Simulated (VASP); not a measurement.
CaI₂ (distorted 1T (CdI2) bulk), LDA single-point calculation: VASP's output and the unnamed code's

POSCAR

```
Ca I
 1.0000000000000000
     4.5157999999999996    0.0801000000000000   -0.0136000000000000
    -2.1886000000000001    3.9514999999999998    0.0337000000000000
    -0.0212000000000000    0.0485000000000000    6.8517000000000001
 Ca  I
   1   2
Cartesian
 -0.0334440800000000  0.0941826600000000  0.0295200700000000
 -0.1323687600000000  2.5896117199999997  1.6746527599999999
  2.2529228999999997  1.3351770800000000  5.0301862699999997
```

VASP ran with the recommended LDA PAW datasets (24 valence electrons in the cell).

From OUTCAR

```
k-points           NKPTS =     76   k-points in BZ     NKDIM =     76   number of bands    NBANDS=     19

   NELECT =      24.0000    total number of electrons

   dimension x,y,z NGX =    36 NGY =   36 NGZ =   54
   dimension x,y,z NGXF=    72 NGYF=   72 NGZF=  108

  energy-cutoff  :      520.00
  volume of cell :      123.46
      direct lattice vectors                 reciprocal lattice vectors
     4.515800000  0.080100000 -0.013600000     0.219289761  0.121458605 -0.000181240
    -2.188600000  3.951500000  0.033700000    -0.004450786  0.250618564 -0.001787784
    -0.021200000  0.048500000  6.851700000     0.000457161 -0.000991580  0.145957614

 k-points in reciprocal lattice and weights: KPOINTS created by Atomic Simulation Env
   0.00000000  0.00000000  0.00000000       0.007
   0.16666667  0.00000000  0.00000000       0.014
   0.33333333  0.00000000  0.00000000       0.014
   0.50000000 -0.00000000  0.00000000       0.007
  -0.00000000  0.16666667  0.00000000       0.014
   0.16666667  0.16666667  0.00000000       0.014
   0.33333333  0.16666667  0.00000000       0.014
   0.50000000  0.16666667  0.00000000       0.014
   ...

 E-fermi :   1.7423

 k-point     1 :       0.0000    0.0000    0.0000
  band No.  band energies     occupation
      1     -38.2263      2.00000
      2     -19.5530      2.00000
      3     -19.5258      2.00000
      4     -19.5170      2.00000
      5     -10.3642      2.00000
      6      -9.7274      2.00000
      7      -1.4176      2.00000
      8       0.0338      2.00000
      9       0.1363      2.00000
     10       1.0070      2.00000
     11       1.0253      2.00000
     12       1.3096      2.00000
     13       4.9462      0.00000
     14       5.4097      0.00000
     15       5.4839      0.00000
     16       5.7645      0.00000
     17       5.9844      0.00000
     18       6.5255      0.00000
     19       6.6888      0.00000

 k-point     2 :       0.1667    0.0000    0.0000
  band No.  band energies     occupation
      1     -38.2259      2.00000
      2     -19.5512      2.00000
      3     -19.5318      2.00000
      4     -19.5206      2.00000
      5     -10.2923      2.00000
      6      -9.7187      2.00000
      7      -1.2384      2.00000
      8      -0.2105      2.00000
      9       0.0321      2.00000
     10       0.3900      2.00000
     11       0.8867      2.00000
     12       1.1283      2.00000
     13       5.1329      0.00000
     14       5.6463      0.00000
     15       5.8206      0.00000
     16       5.9511      0.00000
     17       6.2548      0.00000
     18       6.6815      0.00000
     19       7.3548      0.00000

 k-point     3 :       0.3333    0.0000    0.0000
  band No.  band energies     occupation
      1     -38.2252      2.00000
      2     -19.5518      2.00000
      3     -19.5429      2.00000
      4     -19.5242      2.00000
      5     -10.1410      2.00000
      6      -9.7018      2.00000
      7      -0.9653      2.00000
      8      -0.6761      2.00000
      9      -0.3134      2.00000
     10      -0.0286      2.00000
     11       0.5915      2.00000
     12       0.6924      2.00000
     13       4.7982      0.00000
     14       6.0309      0.00000
     15       6.1562      0.00000
     16       6.6152      0.00000
     17       6.8593      0.00000
     18       7.2672      0.00000
     19       7.6180      0.00000

 k-point     4 :       0.5000   -0.0000    0.0000
  band No.  band energies     occupation
      1     -38.2249      2.00000
      2     -19.5583      2.00000
      3     -19.5428      2.00000
      4     -19.5254      2.00000
      5     -10.0610      2.00000
      6      -9.6939      2.00000
      7      -1.2647      2.00000
      8      -0.5524      2.00000
      9      -0.2074      2.00000
     10      -0.0638      2.00000
     11       0.1336      2.00000
     12       0.5620      2.00000
     13       4.6361      0.00000
     14       6.1711      0.00000
     15       6.3589      0.00000
     16       6.7534      0.00000
     17       6.9335      0.00000
     18       7.2765      0.00000
     19       7.6895      0.00000

 k-point     5 :      -0.0000    0.1667    0.0000
  band No.  band energies     occupation
      1     -38.2259      2.00000
      2     -19.5510      2.00000
      3     -19.5334      2.00000
      4     -19.5198      2.00000
      5     -10.2911      2.00000
      6      -9.7189      2.00000
      7      -1.2397      2.00000
      8      -0.2803      2.00000
      9       0.1132      2.00000
     10       0.4230      2.00000
     11       0.8652      2.00000
     12       1.1431      2.00000
     13       5.1129      0.00000
     14       5.6222      0.00000
     15       5.6807      0.00000
     16       5.9530      0.00000
     17       6.4154      0.00000
     18       6.6703      0.00000
     19       7.2879      0.00000

 ...

  Total       -1.3965054     -1.3503141     -0.9304656     -0.5425471      0.0360749      0.6737699
  in kB      -18.1233073    -17.5238546    -12.0752232     -7.0409671      0.4681658      8.7439251
  external PRESSURE =     -15.9074617 kB  Pullay stress =       0.0000000 kB

 POSITION                                       TOTAL-FORCE (eV/Angst)
 -----------------------------------------------------------------------------------
     -0.03344      0.09418      0.02952        -0.150017     -0.322129     -0.526858
     -0.13237      2.58961      1.67465         0.285536      0.192990      0.126932
      2.25292      1.33518      5.03019        -0.135519      0.129139      0.399926
 -----------------------------------------------------------------------------------
    total drift:                               -0.000072     -0.000096     -0.000210

  FREE ENERGIE OF THE ION-ELECTRON SYSTEM (eV)
  ---------------------------------------------------
  free  energy   TOTEN  =       -11.0040755206 eV

  energy  without entropy=      -11.0040755206  energy(sigma->0) =      -11.00407552
```

Each program uses its own PAW datasets. VASP's cell holds 24 valence electrons and the unnamed code's 44. LDA means the Perdew–Zunger form with relativistic exchange in VASP and the Perdew–Wang form in the unnamed code. The unnamed code's stress includes a Pulay correction; VASP's doesn't.

Question: What does the unnamed code give for the same cell and level of theory?

Answer: gap between bands v and c on the k mesh 3.26 eV; least direct gap on the k mesh 3.63 eV; pressure -1.7 GPa; largest force 0.63 eV/Å.

The unnamed code printed

```
SCF 1 converged in 7 iterations: F = -16489.087744 eV  dr2 = 2.85e-8
  greatest PAW one-centre occupation: 1.000 electrons in one spin orbital (limit 2), on the I atom at site 1 (counted from 0), in its partial waves of l = 2
SCF converged after 7 iterations
Free energy (F): -16489.087744 eV
Harris-Foulkes:  -16489.087744 eV  (|F-HF|=4.39e-9)
Internal energy: -16489.087744 eV  (E = F + TS)
E sigma→0 (E₀):  -16489.087744 eV
Fermi energy:    5.462074 eV
--- Per-component energies (eV) ---
  E_band       = -967.381967
  E_kinetic    = 656.158662
  E_local      = -5134.538488  (includes V_loc(G=0)·N_el)
  E_nonlocal   = -103.925275
  E_hartree    = 2474.459296
  E_xc         = -389.717713
  E_vxc        = -427.221667  (∫ρ·V_xc dr)
  E_paw        = -10136.945752  (= ΣΔE_a)
  E_vpaw       = -906.778121  (= ΣTr[D̂ρ^β])
  E_aug_tail   = 0.000112  (compensation charges beyond the density's cutoff)
  E_ewald      = -3856.424181
  E_core_change = 1.845596  (= ΣΔE_core)
  E_smearing   = -0.000000  (= −TS)
  E_closure    = -0.000000  (closes the sum)
  Σ components = -16489.087744   (vs F -16489.087744, Δ=0.00e0)
--- Forces (eV/Å), atoms counted from 1 ---
  atom   1  Ca    -0.14705667    -0.31482294    -0.52270672
  atom   2  I      0.27980364     0.19002111     0.10719604
  atom   3  I     -0.13274440     0.12480856     0.41553781
  max |Σ_I F_I| component: 2.71e-5 eV/Å
--- Stress (GPa, compression-positive) ---
       -1.895541      -0.687017       0.855348
       -0.687017      -1.836264       0.049699
        0.855348       0.049699      -1.273853
  P = ⅓ Tr σ = -1.6686 GPa (-16.686 kbar)
--- Band table (eV; the first three rows and the last of 76) ---
  k-point 0: bands = ["-39.8125", "-39.8120", "-39.7991", "-39.7919", "-39.7872", "-39.4873", "-39.4843", "-39.4827", "-39.4805", "-39.4785", "-35.7964", "-17.0664", "-17.0392", "-17.0307", "-7.8790", "-7.2471", "1.1132", "2.5648", "2.6683", "3.5336", "3.5532", "3.8343", "7.4616", "7.9463", "8.0204", "8.2972"]
  k-point 1: bands = ["-39.8125", "-39.8120", "-39.7991", "-39.7919", "-39.7872", "-39.4873", "-39.4843", "-39.4827", "-39.4805", "-39.4785", "-35.7964", "-17.0664", "-17.0392", "-17.0307", "-7.8315", "-7.3077", "1.3900", "2.5944", "2.7163", "3.2774", "3.4607", "3.5129", "7.7223", "7.9185", "8.0267", "8.4198"]
  k-point 2: bands = ["-39.8125", "-39.8120", "-39.7991", "-39.7919", "-39.7872", "-39.4873", "-39.4843", "-39.4827", "-39.4804", "-39.4785", "-35.7964", "-17.0665", "-17.0392", "-17.0308", "-7.7703", "-7.3820", "1.9243", "2.4844", "2.6666", "2.7870", "3.3684", "3.4623", "7.7810", "7.8854", "8.0152", "8.6954"]
  k-point 75: bands = ["-39.8122", "-39.8120", "-39.7992", "-39.7919", "-39.7871", "-39.4873", "-39.4841", "-39.4827", "-39.4805", "-39.4783", "-35.7943", "-17.0751", "-17.0526", "-17.0468", "-7.5545", "-7.1843", "1.1215", "1.5261", "2.4326", "2.8027", "2.9264", "3.0749", "7.3315", "8.6230", "8.7249", "8.8595"]
```

Run time: the LDA single point behind this (3 atoms in its input) took 2.2 min on one MPI rank of Intel Xeon Platinum 8488C. Command: `mpirun -np 1 vasp_std`. The host was shared, so the time is rough.
